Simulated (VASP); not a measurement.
# LuP (F-43m) in VASP: notebook

The runs below take LuP through single point, with r2SCAN.

All numbers are computed with VASP 6.6.1; they aren't measurements. Logs are shortened: lines on timing, memory, paths and dates and some standing lists are left out, and cuts for length are marked.

## 1. The cell of the first run

It takes space group F-43m (No. 216, cubic). The conventional cell has a = 6.137 Å, b = 6.137 Å, c = 6.137 Å, α = 90.00°, β = 90.00°, γ = 90.00°. Within 3.5 Å of Lu (site symmetry -43m) lie 4 P at 2.66 Å. P (site symmetry -43m) has 4 Lu at 2.66 Å within 3.5 Å.

## 2. Single point, r2SCAN (28.90 Å³/atom)

File POSCAR:

```
LuP
1.0
    0.0000000000      3.0686343517      3.0686343517
    3.0686343517      0.0000000000      3.0686343517
    3.0686343517      3.0686343517      0.0000000000
Lu P
1 1
Direct
    0.0000000000      0.0000000000      0.0000000000
    0.2500000000      0.2500000000      0.2500000000
```

File INCAR.step1:

```
SYSTEM = LuP
ALGO     = Normal         ! electronic algorithm
EDIFF    = 1E-5           ! SCF threshold, eV
ENCUT    = 660            ! plane-wave cutoff, eV
GGA      = PE             ! functional
GGA_COMPAT= .False.      
ISMEAR   = 0              ! smearing method
LASPH    = .True.         ! aspherical terms in the spheres
LCHARG   = .False.        ! write CHGCAR
LREAL    = .False.        ! projectors in reciprocal space
LWAVE    = .True.         ! write WAVECAR
NBANDS   = 22             ! bands
NELM     = 120            ! most SCF steps
PREC     = Accurate       ! precision mode
SIGMA    = 0.05           ! smearing width, eV
```

File INCAR.step2:

```
SYSTEM = LuP
ALGO     = Normal         ! electronic algorithm
EDIFF    = 1E-6           ! SCF threshold, eV
ENCUT    = 660            ! plane-wave cutoff, eV
GGA_COMPAT= .False.      
ISIF     = 2              ! what is computed and relaxed
ISMEAR   = 0              ! smearing method
ISTART   = 1            
LASPH    = .True.         ! aspherical terms in the spheres
LCHARG   = .False.        ! write CHGCAR
LMIXTAU  = .True.       
LREAL    = .False.        ! projectors in reciprocal space
LWAVE    = .False.        ! write WAVECAR
METAGGA  = R2SCAN         ! meta-GGA
NBANDS   = 22             ! bands
NELM     = 120            ! most SCF steps
PREC     = Accurate       ! precision mode
SIGMA    = 0.05           ! smearing width, eV
```

File KPOINTS:

```
k-points
0
Gamma
  6 6 6
  0 0 0
```

Potentials or basis: VASP PAW PBE potentials, release 64 (Lu, P).

Launch:

```console
cat potpaw_PBE.64/Lu/POTCAR potpaw_PBE.64/P/POTCAR > POTCAR
cp INCAR.step1 INCAR
mpirun -np 1 vasp_std > vasp.out
cp INCAR.step2 INCAR
mpirun -np 1 vasp_std > vasp.out
```

OUTCAR:

```text
SYSTEM = LuP
   EDIFF = 1E-6
   ENCUT = 660
   ISIF = 2
   ISMEAR = 0
   ISTART = 1
   LASPH = .True.
   LREAL = .False.
   METAGGA = R2SCAN
   NELM = 120
   PREC = Accurate

 ion  position               nearest neighbor table
   1  0.000  0.000  0.000-   2 2.66   2 2.66   2 2.66   2 2.66
   2  0.250  0.250  0.250-   1 2.66   1 2.66   1 2.66   1 2.66

  LATTYP: Found a face centered cubic cell.
 ALAT       =     6.1372687034

  Lattice vectors:

 A1 = (   0.0000000000,   3.0686343517,   3.0686343517)
 A2 = (   3.0686343517,   0.0000000000,   3.0686343517)
 A3 = (   3.0686343517,   3.0686343517,   0.0000000000)

Analysis of symmetry for initial positions (statically):
=====================================================================
 Subroutine PRICEL returns:
 Original cell was already a primitive cell.

 Routine SETGRP: Setting up the symmetry group for a
 face centered cubic supercell.

 Subroutine GETGRP returns: Found 24 space group operations
 (whereof 24 operations were pure point group operations)
 out of a pool of 48 trial point group operations.

The static configuration has the point symmetry T_d .

Analysis of symmetry for dynamics (positions and initial velocities):
=====================================================================
 Subroutine PRICEL returns:
 Original cell was already a primitive cell.

 Routine SETGRP: Setting up the symmetry group for a
 face centered cubic supercell.

 Subroutine GETGRP returns: Found 24 space group operations
 (whereof 24 operations were pure point group operations)
 out of a pool of 48 trial point group operations.

The dynamic configuration has the point symmetry T_d .

 Subroutine INISYM returns: Found 24 space group operations
 (whereof 24 operations are pure point group operations),
 and found     1 'primitive' translations

----------------------------------------------------------------------------------------

                                     Primitive cell

  volume of cell :      57.7917

  direct lattice vectors                    reciprocal lattice vectors
     0.000000000  3.068634352  3.068634352    -0.162938931  0.162938931  0.162938931
     3.068634352  0.000000000  3.068634352     0.162938931 -0.162938931  0.162938931
     3.068634352  3.068634352  0.000000000     0.162938931  0.162938931 -0.162938931

  length of vectors
     4.339704318  4.339704318  4.339704318     0.282218507  0.282218507  0.282218507

  position of ions in fractional coordinates (direct lattice)
     0.000000000  0.000000000  0.000000000
     0.250000000  0.250000000  0.250000000

  ion indices of the primitive-cell ions
   primitive index   ion index
                 1           1
                 2           2

----------------------------------------------------------------------------------------

 KPOINTS: k-points

Automatic generation of k-mesh.
 Grid dimensions read from file:
 generate k-points for:    6    6    6

 Generating k-lattice:

  Cartesian coordinates                     Fractional coordinates (reciprocal lattice)
    -0.027156488  0.027156488  0.027156488     0.166666667  0.000000000  0.000000000
     0.027156488 -0.027156488  0.027156488     0.000000000  0.166666667  0.000000000
     0.027156488  0.027156488 -0.027156488     0.000000000  0.000000000  0.166666667

  Length of vectors
     0.047036418  0.047036418  0.047036418

  Shift w.r.t. Gamma in fractional coordinates (k-lattice)
     0.000000000  0.000000000  0.000000000

 Subroutine IBZKPT returns following result:
 ===========================================

 Found     16 irreducible k-points:

 Following reciprocal coordinates:
            Coordinates               Weight
  0.000000  0.000000  0.000000      1.000000
  0.166667  0.000000  0.000000      8.000000
  0.333333  0.000000  0.000000      8.000000
  0.500000  0.000000  0.000000      4.000000
  0.166667  0.166667  0.000000      6.000000
  0.333333  0.166667  0.000000     24.000000
[... 8 lines left out ...]
 -0.333333  0.333333  0.166667     24.000000
 -0.333333  0.500000  0.166667     12.000000
   k-points           NKPTS =     16   k-points in BZ     NKDIM =     16   number of bands    NBANDS=     22
   number of dos      NEDOS =    301   number of ions     NIONS =      2
   total plane-waves  NPLWV =  46656
   dimension x,y,z NGX =    36 NGY =   36 NGZ =   36
   dimension x,y,z NGXF=    72 NGYF=   72 NGZF=   72
   ions per type =               1   1
   NGX,Y,Z   is equivalent  to a cutoff of  13.79, 13.79, 13.79 a.u.
   NGXF,Y,Z  is equivalent  to a cutoff of  27.58, 27.58, 27.58 a.u.
 SYSTEM =  LuP
   PREC   = accura    normal or accurate (medium, high low for compatibility)
   ISTART =      1    job   : 0-new  1-cont  2-samecut
   ICHARG =      0    charge: 1-file 2-atom 10-const
   ISPIN  =      1    spin polarized calculation?
   LNONCOLLINEAR =      F non collinear calculations
   LSORBIT =      F    spin-orbit coupling
   LASPH  =      T    aspherical Exc in radial PAW
   ENCUT  =  660.0 eV  48.51 Ry    6.96 a.u.   9.09  9.09  9.09*2*pi/ulx,y,z
   NELM   =    120;   NELMIN=  2; NELMDL=  0     # of ELM steps
   EDIFF  = 0.1E-05   stopping-criterion for ELM
   LREAL  =      F    real-space projection
   EDIFFG = 0.1E-04   stopping-criterion for IOM
   NSW    =      0    number of steps for IOM
   IBRION =     -1    ionic relax: 0-MD 1-quasi-New 2-CG
   NFREE  =      0    steps in history (QN), initial steepest desc. (CG)
   ISIF   =      2    stress and relaxation
   ISYM   =      2    0-nonsym 1-usesym 2-fastsym
   POTIM  = 0.5000    time-step for ionic-motion
   TEBEG  =    0.0;   TEEND  =   0.0 temperature during run
   PSTRESS=    0.0 pullay stress
   NELECT =      30.0000    total number of electrons
   NUPDOWN=      -1.0000    fix difference up-down
   EMIN   =  10.00;   EMAX   =-10.00  energy-range for DOS
   EFERMI =   0.00;   METHOD = LEGACY
   ISMEAR =     0;   SIGMA  =   0.05  broadening in eV -4-tet -1-fermi 0-gaus
   EFERMI_NEDOS =   21; number of points for ismear=-14 and -15
   IALGO  =     38    algorithm
   IMIX   =      4    mixing-type and parameters
     AMIX     =   0.40;   BMIX     =  1.00
     AMIX_MAG =   1.60;   BMIX_MAG =  1.00
  volume/ion in A,a.u.               =      28.90       195.00
  Fermi-wavevector in a.u.,A,eV,Ry     =   1.315710  2.486331 23.552940  1.731092
  Thomas-Fermi vector in A             =   2.445873
   LORBIT       =      0    0 simple, 1 ext, 2 COOP (PROOUT), +10 PAW based schemes
   METAGGA = R2SCAN    functional components
   LHFCALC =     F    Hartree Fock is set to
   AEXX    =    0.0000 exact exchange contribution
   IVDW    =     0    specifies the selected vdW correction
   LEPSILON=     F    determine dielectric tensor
   LRPA    =     F    only Hartree local field effects (RPA)
 non-spin polarized calculation
 Gauss-broadening in eV      SIGMA  =   0.05
  energy-cutoff  :      660.00
  volume of cell :       57.79
 maximum number of plane-waves:      2252
   NGX = 19   NGY = 19   NGZ = 19

 number of electron      29.9999998 magnetization

 Free energy of the ion-electron system (eV)
  ---------------------------------------------------
  ext. energy  EPLUGINS =         0.00000000
  ---------------------------------------------------
  free energy    TOTEN  =       -49.51839277 eV

  energy without entropy =      -49.51839277  energy(sigma->0) =      -49.51839277

 E-fermi :   1.2407     XC(G=0):  -9.7272

 val. band max:        0.8286682899   @ k =   0.5000   0.5000   0.0000
 cond. band min:       2.8110602532   @ k =   0.5000   0.5000   0.0000
 fundamental gap:      1.9823919633
 Fermi energy:         1.2406795268

 k-point     1 :       0.0000    0.0000    0.0000
  band No.  band energies     occupation
      1     -55.7668      2.00000
      2     -25.7715      2.00000
      3     -25.7715      2.00000
      4     -25.7715      2.00000
      5      -8.4647      2.00000
      6      -2.9683      2.00000
[... 14 lines left out ...]
     21       8.9044      0.00000
     22      10.7717      0.00000

 k-point     2 :       0.1667    0.0000    0.0000
  band No.  band energies     occupation
      1     -55.7665      2.00000
      2     -25.7871      2.00000
      3     -25.7738      2.00000
      4     -25.7738      2.00000
      5      -8.2658      2.00000
      6      -2.9690      2.00000
[... 14 lines left out ...]
     21       9.1699      0.00000
     22       9.5022      0.00000

 k-point     3 :       0.3333    0.0000    0.0000
  band No.  band energies     occupation
      1     -55.7659      2.00000
      2     -25.8181      2.00000
      3     -25.7784      2.00000
      4     -25.7783      2.00000
      5      -7.8382      2.00000
      6      -2.9687      2.00000
[... 14 lines left out ...]
     21       8.0541      0.00000
     22       9.6674      0.00000

 k-point     4 :       0.5000    0.0000    0.0000
  band No.  band energies     occupation
      1     -55.7656      2.00000
      2     -25.8335      2.00000
      3     -25.7806      2.00000
      4     -25.7806      2.00000
      5      -7.6071      2.00000
      6      -2.9674      2.00000
[... 14 lines left out ...]
     21       7.0002      0.00000
     22      11.5628      0.00000

 k-point     5 :       0.1667    0.1667    0.0000
  band No.  band energies     occupation
      1     -55.7664      2.00000
      2     -25.7874      2.00000
      3     -25.7770      2.00000
      4     -25.7770      2.00000
      5      -8.1986      2.00000
      6      -2.9710      2.00000
[... 217 lines left out ...]
 k-point    14 :       0.5000    0.3333    0.1667
  band No.  band energies     occupation
      1     -55.7655      2.00000
      2     -25.8204      2.00000
      3     -25.7955      2.00000
      4     -25.7855      2.00000
      5      -7.5418      2.00000
      6      -2.9927      2.00000
[... 14 lines left out ...]
     21       9.0208      0.00000
     22      10.1863      0.00000

 k-point    15 :      -0.3333    0.3333    0.1667
  band No.  band energies     occupation
      1     -55.7653      2.00000
      2     -25.8239      2.00000
      3     -25.8020      2.00000
      4     -25.7887      2.00000
      5      -7.3849      2.00000
      6      -3.0046      2.00000
[... 14 lines left out ...]
     21       9.3544      0.00000
     22      10.9895      0.00000

 k-point    16 :      -0.3333    0.5000    0.1667
  band No.  band energies     occupation
      1     -55.7652      2.00000
      2     -25.8264      2.00000
      3     -25.8010      2.00000
      4     -25.7937      2.00000
      5      -7.3070      2.00000
      6      -3.0108      2.00000
[... 14 lines left out ...]
     21      10.9473      0.00000
     22      10.9987      0.00000

------------------------ aborting loop because EDIFF is reached ----------------------------------------

  FORCE on cell =-STRESS in cart. coord.  units (eV):
  Direction    XX          YY          ZZ          XY          YZ          ZX
  --------------------------------------------------------------------------------------
  -------------------------------------------------------------------------------------
  Total        0.1180322      0.1180322      0.1180322     -0.0000000     -0.0000000     -0.0000000
  in kB        3.2722432      3.2722432      3.2722432     -0.0000000     -0.0000000     -0.0000000
  external PRESSURE =       3.2722432 kB  Pullay stress =       0.0000000 kB

 VOLUME and BASIS-vectors are now :
 -----------------------------------------------------------------------------
  energy-cutoff  :      660.00
  volume of cell :       57.79
      direct lattice vectors                 reciprocal lattice vectors
     0.000000000  3.068634352  3.068634352    -0.162938931  0.162938931  0.162938931
     3.068634352  0.000000000  3.068634352     0.162938931 -0.162938931  0.162938931
     3.068634352  3.068634352  0.000000000     0.162938931  0.162938931 -0.162938931

 POSITION                                       TOTAL-FORCE (eV/Angst)
 -----------------------------------------------------------------------------------
      0.00000      0.00000      0.00000        -0.000000      0.000000      0.000000
      1.53432      1.53432      1.53432         0.000000     -0.000000     -0.000000
 -----------------------------------------------------------------------------------
    total drift:                                0.000000      0.000000      0.000000

  FREE ENERGIE OF THE ION-ELECTRON SYSTEM (eV)
  ---------------------------------------------------
  free  energy   TOTEN  =       -49.5183927655 eV

  energy  without entropy=      -49.5183927655  energy(sigma->0) =      -49.51839277
```

Run time: 3.8 min. Hardware: 1 thread of Intel Xeon 8259CL, shared host; peak memory 0.24 GiB.

What came out:

```
Free energy            : -49.5184 eV
Pressure               : 0.3 GPa
Band gap on the k mesh : 1.98 eV
```

Caveat: the PAW data sets were made with another functional, which shifts forces and pressure a little; spin-orbit coupling is left out, which moves the levels of the heavy elements. A k mesh can miss the band edges.

## 3. Single point, r2SCAN

POSCAR is that of step 2.

File INCAR.step1:

```
PREC = Accurate
ENCUT = 660
ISMEAR = 0
SIGMA = 0.05
LREAL = False
LASPH = True
NELM = 120
NBANDS = 22
GGA = PE
ALGO = Normal
EDIFF = 1E-5
LWAVE = True
LCHARG = False
GGA_COMPAT = False
```

File INCAR.step2:

```
PREC = Accurate
ENCUT = 660
EDIFF = 1E-6
ISMEAR = 0
SIGMA = 0.05
LREAL = False
LASPH = True
NELM = 120
ALGO = Normal
ISIF = 2
LWAVE = False
LCHARG = False
METAGGA = R2SCAN
LMIXTAU = True
NBANDS = 22
ISTART = 1
GGA_COMPAT = False
```

File KPOINTS:

```
regular mesh
0
Gamma
  6 6 6
```

Potentials or basis: VASP PAW PBE potentials, release 64 (Lu, P).

Launch:

```console
cat potpaw_PBE.64/Lu/POTCAR potpaw_PBE.64/P/POTCAR > POTCAR
cp INCAR.step1 INCAR
mpirun -np 1 vasp_std > vasp.out
cp INCAR.step2 INCAR
mpirun -np 1 vasp_std > vasp.out
```

Run time: 3.4 min. Hardware: 1 thread of Intel Xeon 8259CL, shared host; peak memory 0.24 GiB.

It converged, with:

```yaml
Free_energy: -49.5184 eV
Pressure: 0.3 GPa
Band_gap_on_the_k_mesh: 1.98 eV
```

Levels at points of the mesh, in eV from the valence-band top:
```csv
k point,band 12,band 13,band 14,band 15,band 16,band 17,band 18,band 19
"(0.00, 0.00, 0.00)",-3.76,-0.72,-0.72,-0.72,3.67,4.28,4.28,8.08
"(0.50, 0.00, 0.00)",-3.76,-2.10,-0.41,-0.41,4.14,4.71,4.71,6.10
"(0.50, 0.50, 0.00)",-3.75,-2.35,0.00,0.00,1.98,3.81,5.57,5.57
```

Caveat: the PAW data sets were made with another functional, which shifts forces and pressure a little; spin-orbit coupling is left out, which moves the levels of the heavy elements.

## 4. Single point, r2SCAN

This run uses another cell than the first one, of 29.23 Å³/atom.

File POSCAR:

```
LuP
1.0
    0.0000000000      3.0803731370      3.0803731370
    3.0803731370      0.0000000000      3.0803731370
    3.0803731370      3.0803731370      0.0000000000
Lu P
1 1
Direct
    0.0000000000      0.0000000000      0.0000000000
    0.2500000000      0.2500000000      0.2500000000
```

File INCAR.step1:

```
ALGO = Normal
EDIFF = 1E-5
ENCUT = 660
GGA = PE
GGA_COMPAT = False
ISMEAR = 0
LASPH = True
LCHARG = False
LREAL = False
LWAVE = True
NBANDS = 22
NELM = 120
PREC = Accurate
SIGMA = 0.05
```

File INCAR.step2:

```
ALGO = Normal
EDIFF = 1E-6
ENCUT = 660
GGA_COMPAT = False
ISIF = 2
ISMEAR = 0
ISTART = 1
LASPH = True
LCHARG = False
LMIXTAU = True
LREAL = False
LWAVE = False
METAGGA = R2SCAN
NBANDS = 22
NELM = 120
PREC = Accurate
SIGMA = 0.05
```

File KPOINTS:

```
k-points
0
Gamma
  6 6 6
```

Launch:

```console
cat potpaw_PBE.64/Lu/POTCAR potpaw_PBE.64/P/POTCAR > POTCAR
cp INCAR.step1 INCAR
mpirun -np 1 vasp_std > vasp.out
cp INCAR.step2 INCAR
mpirun -np 1 vasp_std > vasp.out
```

Run time: 4.7 min. Hardware: 1 thread of Intel Xeon 8259CL, shared host; peak memory 0.29 GiB.

Results (log left out):

```yaml
Free_energy: -49.5186 eV
Pressure: -0.4 GPa
Band_gap_on_the_k_mesh: 2.00 eV
```

Levels at points of the mesh, in eV from the valence-band top:
| k point | band 13 | band 14 | band 15 | band 16 | band 17 | band 18 |
| --- | --- | --- | --- | --- | --- | --- |
| (0.00, 0.00, 0.00) | -0.69 | -0.69 | -0.69 | 3.62 | 4.27 | 4.27 |
| (0.50, 0.00, 0.00) | -2.08 | -0.39 | -0.39 | 4.12 | 4.69 | 4.69 |
| (0.50, 0.50, 0.00) | -2.32 | 0.00 | 0.00 | 2.00 | 3.79 | 5.54 |

Caveat: the PAW data sets were made with another functional, which shifts forces and pressure a little; spin-orbit coupling is left out, which moves the levels of the heavy elements.
